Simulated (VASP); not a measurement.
All values below come from PBEsol GGA, VASP's PBE PAW potentials (set 64) (plane waves; VASP 6.6.1).

The input files of a VASP run:

### POSCAR
```
Mg
1
    1.5955127796    -2.7635096442     0.0000000000
    1.5955127796     2.7635096442     0.0000000000
    0.0000000000     0.0000000000     5.0915719757
Mg
2
Direct
  0.3333330000   0.6666670000   0.2500000000
  0.6666670000   0.3333330000   0.7500000000
```

### INCAR
```
! general
SYSTEM = Mg
PREC   = Accurate
ENCUT  = 400
LREAL  = .FALSE.
LASPH  = .TRUE.
ICHARG = 11

! electronic loop
EDIFF  = 1E-7
NELM   = 100
ALGO   = Normal

! smearing
ISMEAR = 0
SIGMA  = 0.05

! functional
GGA    = PS

! output
LWAVE  = .FALSE.
LCHARG = .FALSE.
LORBIT = 11
```

File KPOINTS:
```
k-points along high-symmetry lines
10
Line-mode
Reciprocal
  0.000000   0.000000   0.000000 ! GAMMA
 -0.000000   0.500000   0.000000 ! M

 -0.000000   0.500000   0.000000 ! M
 -0.333333   0.666667   0.000000 ! K

 -0.333333   0.666667   0.000000 ! K
  0.000000   0.000000   0.000000 ! GAMMA

  0.000000   0.000000   0.000000 ! GAMMA
  0.000000   0.000000   0.500000 ! A

  0.000000   0.000000   0.500000 ! A
 -0.000000   0.500000   0.500000 ! L

 -0.000000   0.500000   0.500000 ! L
 -0.333333   0.666667   0.500000 ! H

 -0.333333   0.666667   0.500000 ! H
  0.000000   0.000000   0.500000 ! A

 -0.000000   0.500000   0.500000 ! L
 -0.000000   0.500000   0.000000 ! M

 -0.333333   0.666667   0.500000 ! H
 -0.333333   0.666667   0.000000 ! K
```

POTCAR, in this order: Mg (PBE.64 set). Program: vasp_std. Read from the step before: CHGCAR.

What VASP printed:

File OSZICAR:
```
       N       E                     dE             d eps       ncg     rms          rms(c)
DAV:   1    -0.288153680725E+00   -0.28815E+00   -0.11087E+03  1080   0.374E+02
DAV:   2    -0.277221306590E+01   -0.24841E+01   -0.22403E+01  1512   0.246E+01
DAV:   3    -0.279144828783E+01   -0.19235E-01   -0.18971E-01  1578   0.281E+00
DAV:   4    -0.279149827967E+01   -0.49992E-04   -0.49986E-04  1494   0.108E-01
DAV:   5    -0.279149861197E+01   -0.33230E-06   -0.33232E-06  1524   0.656E-03
DAV:   6    -0.279149861687E+01   -0.48976E-08   -0.49185E-08  1464   0.639E-04
   1 F= -.27914986E+01 E0= -.27904628E+01  d E =-.207169E-02
```

### OUTCAR
```
 val. band max:        2.2820000665   @ k =  -0.3333   0.6667   0.2222

 cond. band min:       2.3218667565   @ k =  -0.0741   0.5370   0.5000



 k-point     1 :       0.0000    0.0000    0.0000
  band No.  band energies     occupation
      1      -4.3166      2.00000
      2       1.0810      2.00000
      3       1.6341      2.00000
      4      13.5788      0.00000
      5      13.5790      0.00000
      6      13.7012      0.00000

 k-point     2 :       0.0000    0.0556    0.0000
  band No.  band energies     occupation
      1      -4.2556      2.00000
      2       1.1364      2.00000
      3       1.6931      2.00000
      4      12.1687      0.00000
      5      12.7747      0.00000
      6      13.5838      0.00000

 k-point     3 :       0.0000    0.1111    0.0000
  band No.  band energies     occupation
      1      -4.0730      2.00000
      2       1.3028      2.00000
      3       1.8691      2.00000
      4      10.4609      0.00000
      5      12.0115      0.00000
      6      12.8338      0.00000

 k-point     4 :       0.0000    0.1667    0.0000
  band No.  band energies     occupation
      1      -3.7693      2.00000
      2       1.5801      2.00000
      3       2.1586      2.00000
      4       8.7909      0.00000
      5      11.3496      0.00000
      6      12.0114      0.00000

 k-point     5 :       0.0000    0.2222    0.0000
  band No.  band energies     occupation
      1      -3.3458      2.00000
      2       1.9688      2.00000
      3       2.5526      0.00000
      4       7.2088      0.00000
      5      10.7901      0.00000
      6      11.1702      0.00000

 k-point     6 :       0.0000    0.2778    0.0000
  band No.  band energies     occupation
      1      -2.8041      2.00000
      2       2.4689      0.00003
      3       3.0222      0.00000
      4       5.7537      0.00000
      5      10.2845      0.00000
      6      10.3331      0.00000

...
```

The density is held fixed in this step, so its total energy and stress have no physical meaning. Mg is a metal: the printed band edges don't mark a gap. They and the occupations come from filling the k-points of the path alone, so the Fermi level must be taken from the self-consistent run on a full mesh.

The compound is Mg in the hcp structure. It was relaxed first.
